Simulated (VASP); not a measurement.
**A VASP 6.6.1 single-point calculation on YP**

INCAR

```
LCHARG = .FALSE.
ISIF = 2
GGA = PE
IBRION = -1
MAXMIX = 5
ISMEAR = -1
NBANDS = 15
LASPH = .TRUE.
SIGMA = 0.02
NELM = 120
LWAVE = .FALSE.
LREAL = .FALSE.
NSW = 0
ENCUT = 520
PREC = Accurate
EDIFF = 1E-7
```

KPOINTS

```
KPOINTS created by Atomic Simulation Environment
0
Gamma
6 6 6
0 0 0
```

POSCAR

```
Y  P
 1.0000000000000000
     0.0106000000000000    2.6957000000000000    2.7747000000000002
     2.9357000000000002   -0.0727000000000000    2.8578999999999999
     2.9144000000000001    2.7576999999999998   -0.0514000000000000
 Y   P
   1   1
Cartesian
  0.2175454700000000  2.6470882000000002  2.7485985200000003
  2.8073526300000000  3.0382480599999999  2.8362828100000002
```

The recommended PBE PAW datasets give the neutral cell 16 valence electrons.

Command

```
mpirun -np 1 vasp_std
```

OSZICAR

```
N       E                     dE             d eps       ncg     rms          rms(c)
DAV:   1     0.474372712564E+02    0.47437E+02   -0.74609E+03  3376   0.990E+02
DAV:   2    -0.123441646325E+02   -0.59781E+02   -0.55412E+02  4386   0.198E+02
DAV:   3    -0.154926516654E+02   -0.31485E+01   -0.31149E+01  5204   0.321E+01
DAV:   4    -0.155743952305E+02   -0.81744E-01   -0.81716E-01  4110   0.546E+00
DAV:   5    -0.155757387810E+02   -0.13436E-02   -0.13435E-02  5023   0.600E-01    0.336E+01
DAV:   6    -0.143562736078E+02    0.12195E+01   -0.17738E+00  3892   0.808E+00    0.232E+01
DAV:   7    -0.143206767969E+02    0.35597E-01   -0.64469E-01  4898   0.497E+00    0.685E+00
DAV:   8    -0.143059372007E+02    0.14740E-01   -0.13193E-01  3864   0.233E+00    0.518E-01
DAV:   9    -0.143045560320E+02    0.13812E-02   -0.85804E-03  3808   0.650E-01    0.304E-01
DAV:  10    -0.143044776373E+02    0.78395E-04   -0.54564E-04  4536   0.197E-01    0.221E-01
DAV:  11    -0.143044895011E+02   -0.11864E-04   -0.59534E-05  4322   0.542E-02    0.120E-01
DAV:  12    -0.143044965565E+02   -0.70555E-05   -0.13926E-05  4417   0.310E-02    0.168E-02
DAV:  13    -0.143044972530E+02   -0.69644E-06   -0.10584E-06  4950   0.677E-03    0.455E-03
DAV:  14    -0.143044972635E+02   -0.10508E-07   -0.16412E-07  4396   0.286E-03
   1 F= -.14304497E+02 E0= -.14304497E+02  d E =-.418798E-12
```

From OUTCAR

```
k-points           NKPTS =    112   k-points in BZ     NKDIM =    112   number of bands    NBANDS=     15

   NELECT =      16.0000    total number of electrons

   dimension x,y,z NGX =    30 NGY =   30 NGZ =   30
   dimension x,y,z NGXF=    60 NGYF=   60 NGZF=   60

  energy-cutoff  :      520.00
  volume of cell :       45.83
      direct lattice vectors                 reciprocal lattice vectors
     0.010600000  2.695700000  2.774700000    -0.171895681  0.185042130  0.181282309
     2.935700000 -0.072700000  2.857900000     0.169994082 -0.176470181  0.170796386
     2.914400000  2.757700000 -0.051400000     0.172512513  0.177086901 -0.172704001

 k-points in reciprocal lattice and weights: KPOINTS created by Atomic Simulation Env
   0.00000000  0.00000000  0.00000000       0.005
   0.16666667  0.00000000  0.00000000       0.009
   0.33333333 -0.00000000 -0.00000000       0.009
   0.50000000  0.00000000  0.00000000       0.005
  -0.00000000  0.16666667  0.00000000       0.009
   0.16666667  0.16666667 -0.00000000       0.009
   0.33333333  0.16666667 -0.00000000       0.009
   0.50000000  0.16666667 -0.00000000       0.009
   ...

 E-fermi :   4.5528

 k-point     1 :       0.0000    0.0000    0.0000
  band No.  band energies     occupation
      1     -37.5837      2.00000
      2     -17.6242      2.00000
      3     -17.5584      2.00000
      4     -17.5240      2.00000
      5      -5.9284      2.00000
      6       3.3975      2.00000
      7       3.7078      2.00000
      8       3.8216      2.00000
      9       5.8971      0.00000
     10       6.4749      0.00000
     11       7.5106      0.00000
     12       7.9394      0.00000
     13       7.9598      0.00000
     14       9.0202      0.00000
     15      11.8926      0.00000

 k-point     2 :       0.1667    0.0000    0.0000
  band No.  band energies     occupation
      1     -37.5788      2.00000
      2     -17.6584      2.00000
      3     -17.5856      2.00000
      4     -17.5467      2.00000
      5      -5.6103      2.00000
      6       2.5805      2.00000
      7       3.1450      2.00000
      8       3.3465      2.00000
      9       6.2677      0.00000
     10       6.4661      0.00000
     11       7.0368      0.00000
     12       8.9278      0.00000
     13       9.2464      0.00000
     14      10.5911      0.00000
     15      12.8726      0.00000

 k-point     3 :       0.3333   -0.0000   -0.0000
  band No.  band energies     occupation
      1     -37.5689      2.00000
      2     -17.7752      2.00000
      3     -17.6121      2.00000
      4     -17.5673      2.00000
      5      -4.8750      2.00000
      6       1.0779      2.00000
      7       2.4380      2.00000
      8       2.5074      2.00000
      9       7.0771      0.00000
     10       7.4210      0.00000
     11       7.5292      0.00000
     12      10.7970      0.00000
     13      11.0629      0.00000
     14      11.5496      0.00000
     15      13.5381      0.00000

 ...

  Total        1.0667043      6.5093451     -0.4203509      1.5177898      0.0608325      0.0481911
  in kB       37.2933611    227.5751081    -14.6960095     53.0638906      2.1267816      1.6848240
  external PRESSURE =      83.3908199 kB  Pullay stress =       0.0000000 kB

 POSITION                                       TOTAL-FORCE (eV/Angst)
 -----------------------------------------------------------------------------------
      0.21755      2.64709      2.74860        -0.947965      3.483605      0.049229
      2.80735      3.03825      2.83628         0.947965     -3.483605     -0.049229
 -----------------------------------------------------------------------------------
    total drift:                               -0.000017      0.000101      0.000089

  FREE ENERGIE OF THE ION-ELECTRON SYSTEM (eV)
  ---------------------------------------------------
  free  energy   TOTEN  =       -14.3044972635 eV

  energy  without entropy=      -14.3044972635  energy(sigma->0) =      -14.30449726
```

It converged. Results: gap between bands v and c on the k mesh 1.01 eV; least direct gap on the k mesh 1.52 eV; pressure 8.3 GPa; largest force 3.61 eV/Å. Band v is the last that the valence electrons fill when counted band by band, and c is the next.

On sound settings PBE gives a gap of 1.01 eV on its mesh and a pressure of 8.3 GPa for the intended cell.

The run took about 74 s on one core of a shared host (Intel Xeon Platinum 8488C) and held 0.24 GiB at most.
